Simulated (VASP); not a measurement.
# LaBi (I-4m2) in VASP: further runs

LaBi is run at these levels: r2SCAN; tasks: single point.

Program: VASP 6.6.1. These are calculated values, not measurements. Logs are shortened: lines on timing, memory, paths and dates and some standing lists are left out, and cuts for length are marked.

## 1. The cell of the first run

The structure is tetragonal, space group I-4m2 (No. 119). Conventional cell: a = 5.224 Å, b = 5.224 Å, c = 6.955 Å, α = 90.00°, β = 90.00°, γ = 90.00°. La (site symmetry -4m2) has 4 Bi at 3.14 Å within 4.1 Å. Within 4.1 Å of Bi (site symmetry -4m2) lie 4 La at 3.14 Å.

## 2. Single point, r2SCAN (uniaxial x strain -5.9%)

POSCAR reads:

```
LaBi
1.0
    0.0000000000      3.6940207773      3.6940207773
    3.4775511598      0.0000000000      3.6940207773
    3.4775511598      3.6940207773      0.0000000000
La Bi
1 1
Direct
    0.0000000000      0.0000000000      0.0000000000
    0.2500000000      0.2500000000      0.2500000000
```

INCAR.step1 reads:

```
SYSTEM = LaBi
PREC = Accurate
ENCUT = 550
ISMEAR = 0
SIGMA = 0.01
LREAL = .False.
LASPH = .True.
NELM = 200
NBANDS = 20
GGA = PE
ALGO = Normal
EDIFF = 1E-5
LWAVE = .True.
LCHARG = .False.
GGA_COMPAT = .False.
LMAXMIX = 6
```

INCAR.step2 reads:

```
SYSTEM = LaBi
PREC = Accurate
ENCUT = 550
EDIFF = 1E-6
ISMEAR = 0
SIGMA = 0.01
LREAL = .False.
LASPH = .True.
NELM = 200
ALGO = Normal
ISIF = 2
LWAVE = .False.
LCHARG = .False.
METAGGA = R2SCAN
LMIXTAU = .True.
NBANDS = 20
ISTART = 1
GGA_COMPAT = .False.
LMAXMIX = 6
```

KPOINTS reads:

```
regular mesh
0
Gamma
  6 6 6
  0 0 0
```

Potentials or basis: VASP PAW PBE potentials, release 64 (La, Bi_d).

Run with:

```bash
$ cat potpaw_PBE.64/La/POTCAR potpaw_PBE.64/Bi_d/POTCAR > POTCAR
$ cp INCAR.step1 INCAR
$ mpirun -np 1 vasp_std > vasp.out
$ cp INCAR.step2 INCAR
$ mpirun -np 1 vasp_std > vasp.out
```

OUTCAR:

```text
SYSTEM = LaBi
   PREC = Accurate
   ENCUT = 550
   EDIFF = 1E-6
   ISMEAR = 0
   LREAL = .False.
   LASPH = .True.
   NELM = 200
   ISIF = 2
   METAGGA = R2SCAN
   ISTART = 1

 ion  position               nearest neighbor table
   1  0.000  0.000  0.000-   2 3.14   2 3.14   2 3.14   2 3.14
   2  0.250  0.250  0.250-   1 3.14   1 3.14   1 3.14   1 3.14

  LATTYP: Found a body centered tetragonal cell.
 ALAT       =     5.2241342829
 C/A-ratio  =     1.3313406476

  Lattice vectors:

 A1 = (  -3.4775511598,   0.0000000000,  -3.6940207773)
 A2 = (  -3.4775511598,   0.0000000000,   3.6940207773)
 A3 = (   3.4775511598,   3.6940207773,   0.0000000000)

Analysis of symmetry for initial positions (statically):
=====================================================================
 Subroutine PRICEL returns:
 Original cell was already a primitive cell.

 Routine SETGRP: Setting up the symmetry group for a
 body centered tetragonal supercell.

 Subroutine GETGRP returns: Found  8 space group operations
 (whereof  8 operations were pure point group operations)
 out of a pool of 16 trial point group operations.

The static configuration has the point symmetry D_2d.

Analysis of symmetry for dynamics (positions and initial velocities):
=====================================================================
 Subroutine PRICEL returns:
 Original cell was already a primitive cell.

 Routine SETGRP: Setting up the symmetry group for a
 body centered tetragonal supercell.

 Subroutine GETGRP returns: Found  8 space group operations
 (whereof  8 operations were pure point group operations)
 out of a pool of 16 trial point group operations.

The dynamic configuration has the point symmetry D_2d.

 Subroutine INISYM returns: Found  8 space group operations
 (whereof  8 operations are pure point group operations),
 and found     1 'primitive' translations

----------------------------------------------------------------------------------------

                                     Primitive cell

  volume of cell :      94.9079

  direct lattice vectors                    reciprocal lattice vectors
     0.000000000  3.694020777  3.694020777    -0.143779337  0.135353868  0.135353868
     3.477551160  0.000000000  3.694020777     0.143779337 -0.135353868  0.135353868
     3.477551160  3.694020777  0.000000000     0.143779337  0.135353868 -0.135353868

  length of vectors
     5.224134283  5.073376743  5.073376743     0.239403084  0.239403084  0.239403084

  position of ions in fractional coordinates (direct lattice)
     0.000000000  0.000000000  0.000000000
     0.250000000  0.250000000  0.250000000

  ion indices of the primitive-cell ions
   primitive index   ion index
                 1           1
                 2           2

----------------------------------------------------------------------------------------

 KPOINTS: regular mesh

Automatic generation of k-mesh.
 Grid dimensions read from file:
 generate k-points for:    6    6    6

 Generating k-lattice:

  Cartesian coordinates                     Fractional coordinates (reciprocal lattice)
    -0.023963223  0.022558978  0.022558978     0.166666667  0.000000000  0.000000000
     0.023963223 -0.022558978  0.022558978     0.000000000  0.166666667  0.000000000
     0.023963223  0.022558978 -0.022558978     0.000000000  0.000000000  0.166666667

  Length of vectors
     0.039900514  0.039900514  0.039900514

  Shift w.r.t. Gamma in fractional coordinates (k-lattice)
     0.000000000  0.000000000  0.000000000

 Subroutine IBZKPT returns following result:
 ===========================================

 Found     30 irreducible k-points:

 Following reciprocal coordinates:
            Coordinates               Weight
  0.000000  0.000000  0.000000      1.000000
  0.166667  0.000000  0.000000      8.000000
  0.333333  0.000000  0.000000      8.000000
  0.500000  0.000000  0.000000      4.000000
  0.166667  0.166667  0.000000      4.000000
  0.333333  0.166667  0.000000     16.000000
[... 16 lines left out ...]
 -0.333333  0.500000  0.166667      4.000000
  0.333333 -0.333333  0.166667      8.000000
 [... further k-points ...]
   k-points           NKPTS =     30   k-points in BZ     NKDIM =     30   number of bands    NBANDS=     20
   number of dos      NEDOS =    301   number of ions     NIONS =      2
   total plane-waves  NPLWV =  64000
   dimension x,y,z NGX =    40 NGY =   40 NGZ =   40
   dimension x,y,z NGXF=    80 NGYF=   80 NGZF=   80
   ions per type =               1   1
   NGX,Y,Z   is equivalent  to a cutoff of  12.73, 13.11, 13.11 a.u.
   NGXF,Y,Z  is equivalent  to a cutoff of  25.46, 26.21, 26.21 a.u.
 SYSTEM =  LaBi
   PREC   = accura    normal or accurate (medium, high low for compatibility)
   ISTART =      1    job   : 0-new  1-cont  2-samecut
   ICHARG =      0    charge: 1-file 2-atom 10-const
   ISPIN  =      1    spin polarized calculation?
   LNONCOLLINEAR =      F non collinear calculations
   LSORBIT =      F    spin-orbit coupling
   LASPH  =      T    aspherical Exc in radial PAW
   ENCUT  =  550.0 eV  40.42 Ry    6.36 a.u.   9.99  9.70  9.70*2*pi/ulx,y,z
   NELM   =    200;   NELMIN=  2; NELMDL=  0     # of ELM steps
   EDIFF  = 0.1E-05   stopping-criterion for ELM
   LREAL  =      F    real-space projection
   EDIFFG = 0.1E-04   stopping-criterion for IOM
   NSW    =      0    number of steps for IOM
   IBRION =     -1    ionic relax: 0-MD 1-quasi-New 2-CG
   NFREE  =      0    steps in history (QN), initial steepest desc. (CG)
   ISIF   =      2    stress and relaxation
   ISYM   =      2    0-nonsym 1-usesym 2-fastsym
   POTIM  = 0.5000    time-step for ionic-motion
   TEBEG  =    0.0;   TEEND  =   0.0 temperature during run
   PSTRESS=    0.0 pullay stress
   NELECT =      26.0000    total number of electrons
   NUPDOWN=      -1.0000    fix difference up-down
   EMIN   =  10.00;   EMAX   =-10.00  energy-range for DOS
   EFERMI =   0.00;   METHOD = LEGACY
   ISMEAR =     0;   SIGMA  =   0.01  broadening in eV -4-tet -1-fermi 0-gaus
   EFERMI_NEDOS =   21; number of points for ismear=-14 and -15
   IALGO  =     38    algorithm
   IMIX   =      4    mixing-type and parameters
     AMIX     =   0.40;   BMIX     =  1.00
     AMIX_MAG =   1.60;   BMIX_MAG =  1.00
  volume/ion in A,a.u.               =      47.45       320.23
  Fermi-wavevector in a.u.,A,eV,Ry     =   1.063241  2.009235 15.381145  1.130482
  Thomas-Fermi vector in A             =   2.198720
   LORBIT       =      0    0 simple, 1 ext, 2 COOP (PROOUT), +10 PAW based schemes
   METAGGA = R2SCAN    functional components
   LHFCALC =     F    Hartree Fock is set to
   AEXX    =    0.0000 exact exchange contribution
   IVDW    =     0    specifies the selected vdW correction
   LEPSILON=     F    determine dielectric tensor
   LRPA    =     F    only Hartree local field effects (RPA)
 non-spin polarized calculation
 Gauss-broadening in eV      SIGMA  =   0.01
  energy-cutoff  :      550.00
  volume of cell :       94.91
 maximum number of plane-waves:      2794
   NGX = 19   NGY = 19   NGZ = 19

 number of electron      25.9999997 magnetization

 Free energy of the ion-electron system (eV)
  ---------------------------------------------------
  ext. energy  EPLUGINS =         0.00000000
  ---------------------------------------------------
  free energy    TOTEN  =       -89.74216828 eV

  energy without entropy =      -89.74216828  energy(sigma->0) =      -89.74216828

 E-fermi :   3.8514     XC(G=0):  -8.5499

 val. band max:        3.7868363290   @ k =   0.5000   0.5000   0.0000
 cond. band min:       5.1541185471   @ k =   0.5000  -0.3333   0.1667
 fundamental gap:      1.3672822181
 Fermi energy:         3.8514368071

 k-point     1 :       0.0000    0.0000    0.0000
  band No.  band energies     occupation
      1     -29.9638      2.00000
      2     -17.7846      2.00000
      3     -17.7787      2.00000
      4     -17.7787      2.00000
      5     -17.7147      2.00000
      6     -17.7116      2.00000
[... 12 lines left out ...]
     19       6.4294      0.00000
     20       6.4380      0.00000

 k-point     2 :       0.1667    0.0000    0.0000
  band No.  band energies     occupation
      1     -29.9627      2.00000
      2     -17.7816      2.00000
      3     -17.7766      2.00000
      4     -17.7702      2.00000
      5     -17.7146      2.00000
      6     -17.7118      2.00000
[... 12 lines left out ...]
     19       6.4124      0.00000
     20       6.4336      0.00000

 k-point     3 :       0.3333    0.0000    0.0000
  band No.  band energies     occupation
      1     -29.9605      2.00000
      2     -17.7768      2.00000
      3     -17.7724      2.00000
      4     -17.7512      2.00000
      5     -17.7144      2.00000
      6     -17.7121      2.00000
[... 12 lines left out ...]
     19       6.4104      0.00000
     20       6.4365      0.00000

 k-point     4 :       0.5000    0.0000    0.0000
  band No.  band energies     occupation
      1     -29.9595      2.00000
      2     -17.7745      2.00000
      3     -17.7704      2.00000
      4     -17.7414      2.00000
      5     -17.7142      2.00000
      6     -17.7123      2.00000
[... 12 lines left out ...]
     19       6.4145      0.00000
     20       6.4378      0.00000

 k-point     5 :       0.1667    0.1667    0.0000
  band No.  band energies     occupation
      1     -29.9624      2.00000
      2     -17.7815      2.00000
      3     -17.7734      2.00000
      4     -17.7690      2.00000
      5     -17.7151      2.00000
      6     -17.7114      2.00000
[... 12 lines left out ...]
     19       6.4429      0.00000
     20       6.4570      0.00000

 k-point     6 :       0.3333    0.1667    0.0000
  band No.  band energies     occupation
      1     -29.9606      2.00000
      2     -17.7772      2.00000
      3     -17.7693      2.00000
      4     -17.7539      2.00000
      5     -17.7153      2.00000
      6     -17.7115      2.00000
[... 12 lines left out ...]
     19       6.4281      0.00000
     20       6.4562      0.00000

 k-point     7 :       0.5000    0.1667    0.0000
  band No.  band energies     occupation
      1     -29.9591      2.00000
      2     -17.7739      2.00000
      3     -17.7666      2.00000
      4     -17.7409      2.00000
      5     -17.7148      2.00000
      6     -17.7120      2.00000
[... 12 lines left out ...]
     19       6.4182      0.00000
     20       6.4569      0.00000
[... 277 lines left out ...]
 k-point    20 :      -0.3333    0.3333    0.1667
  band No.  band energies     occupation
      1     -29.9583      2.00000
      2     -17.7698      2.00000
      3     -17.7629      2.00000
      4     -17.7384      2.00000
      5     -17.7146      2.00000
      6     -17.7132      2.00000
[... 12 lines left out ...]
     19       6.4253      0.00000
     20       6.4805      0.00000

 k-point    21 :      -0.1667    0.3333    0.1667
  band No.  band energies     occupation
      1     -29.9589      2.00000
      2     -17.7704      2.00000
      3     -17.7647      2.00000
      4     -17.7454      2.00000
      5     -17.7143      2.00000
      6     -17.7133      2.00000
[... 12 lines left out ...]
     19       6.4239      0.00000
     20       6.4891      0.00000

 k-point    22 :       0.3333    0.5000    0.1667
  band No.  band energies     occupation
      1     -29.9592      2.00000
      2     -17.7744      2.00000
      3     -17.7640      2.00000
      4     -17.7432      2.00000
      5     -17.7156      2.00000
      6     -17.7114      2.00000
[... 12 lines left out ...]
     19       6.4239      0.00000
     20       6.4950      0.00000

 k-point    23 :      -0.3333    0.5000    0.1667
  band No.  band energies     occupation
      1     -29.9581      2.00000
      2     -17.7699      2.00000
      3     -17.7595      2.00000
      4     -17.7369      2.00000
      5     -17.7162      2.00000
      6     -17.7119      2.00000
[... 12 lines left out ...]
     19       6.4356      0.00000
     20       6.4945      0.00000

 k-point    24 :       0.3333   -0.3333    0.1667
  band No.  band energies     occupation
      1     -29.9585      2.00000
      2     -17.7726      2.00000
      3     -17.7624      2.00000
      4     -17.7370      2.00000
      5     -17.7156      2.00000
      6     -17.7115      2.00000
[... 12 lines left out ...]
     19       6.4180      0.00000
     20       6.4897      0.00000

 [... further k-points ...]
[... 5 lines left out ...]
  --------------------------------------------------------------------------------------
  -------------------------------------------------------------------------------------
  Total        1.0649190      1.2311275      1.2311275      0.0000000      0.0000000      0.0000000
  in kB       17.9773207     20.7831531     20.7831531      0.0000000      0.0000000      0.0000000
  external PRESSURE =      19.8478757 kB  Pullay stress =       0.0000000 kB

 VOLUME and BASIS-vectors are now :
 -----------------------------------------------------------------------------
  energy-cutoff  :      550.00
  volume of cell :       94.91
      direct lattice vectors                 reciprocal lattice vectors
     0.000000000  3.694020777  3.694020777    -0.143779337  0.135353868  0.135353868
     3.477551160  0.000000000  3.694020777     0.143779337 -0.135353868  0.135353868
     3.477551160  3.694020777  0.000000000     0.143779337  0.135353868 -0.135353868

 POSITION                                       TOTAL-FORCE (eV/Angst)
 -----------------------------------------------------------------------------------
      0.00000      0.00000      0.00000         0.000000     -0.000000     -0.000000
      1.73878      1.84701      1.84701        -0.000000      0.000000      0.000000
 -----------------------------------------------------------------------------------
    total drift:                                0.000000      0.000000      0.000000

  FREE ENERGIE OF THE ION-ELECTRON SYSTEM (eV)
  ---------------------------------------------------
  free  energy   TOTEN  =       -89.7421682760 eV

  energy  without entropy=      -89.7421682760  energy(sigma->0) =      -89.74216828
```

It took 7.8 min on 1 thread of Intel Xeon (Emerald Rapids), shared host; peak memory 0.31 GiB.

What came out:

* Free energy: -89.7422 eV
* Pressure: 2.0 GPa
* Band gap on the k mesh: 1.37 eV (least direct gap 1.37 eV)

Stress tensor (GPa, compression positive):
```
1.80 0.00 0.00
0.00 2.08 0.00
0.00 0.00 2.08
```

Levels at points of the mesh, in eV from the valence-band top:
| k point | band 10 | band 11 | band 12 | band 13 | band 14 | band 15 | band 16 | band 17 |
| --- | --- | --- | --- | --- | --- | --- | --- | --- |
| (0.00, 0.00, 0.00) | -9.91 | -1.10 | -1.10 | -1.03 | 1.67 | 2.54 | 2.54 | 2.56 |
| (0.50, 0.00, 0.00) | -9.49 | -1.40 | -0.82 | -0.65 | 2.30 | 2.44 | 2.45 | 2.47 |
| (0.50, 0.50, 0.00) | -9.34 | -1.92 | -0.10 | 0.00 | 1.37 | 2.42 | 2.53 | 2.56 |
| (0.00, 0.50, 0.50) | -9.37 | -1.85 | -0.16 | -0.16 | 1.52 | 2.47 | 2.51 | 2.57 |

Caveat: the cell differs from its parent crystal (uniaxial x strain -5.9%); the structure was generated, so it needn't be the stable form of LaBi; the PAW data sets were made with another functional, which shifts forces and pressure a little; spin-orbit coupling is left out, which moves the levels of the heavy elements.

(Continued in part 2 of 2.)
